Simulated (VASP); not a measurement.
Here is the system:

```xyz
3
Lattice="0.0000 2.9790 2.9790 2.9790 0.0000 2.9790 2.9790 2.9790 0.0000" Properties=species:S:1:pos:R:3 pbc="T T T"
Li     1.4895     1.4895     1.4895
Li     4.4685     4.4685     4.4685
Se     2.9790     5.9580     3.0290
```

Computed with PBEsol GGA, VASP's PBE PAW potentials (set 64) (plane waves; VASP 6.6.1). Run with 600 eV cut-off, 6×6×6 Γ-centred mesh, Gaussian smearing of 0.050 eV, potentials Li_sv Se.

Problem. Which forces act on the atoms, in eV/Å?

Solution. 
| atom | Fx | Fy | Fz |
|---|---|---|---|
| Li1 | 0.000 | 0.000 | 0.088 |
| Li2 | 0.000 | 0.000 | 0.088 |
| Se3 | 0.000 | 0.000 | -0.176 |

Problem. Give the stress tensor in GPa (positive for a compressed cell).

Solution. 
```
-0.17   0.00   0.00
 0.00  -0.17   0.00
 0.00   0.00  -0.21
```
The pressure is its mean diagonal, -0.19 GPa.

The compound is Li2Se in the antifluorite structure. This cell was strained or had an atom moved on purpose.
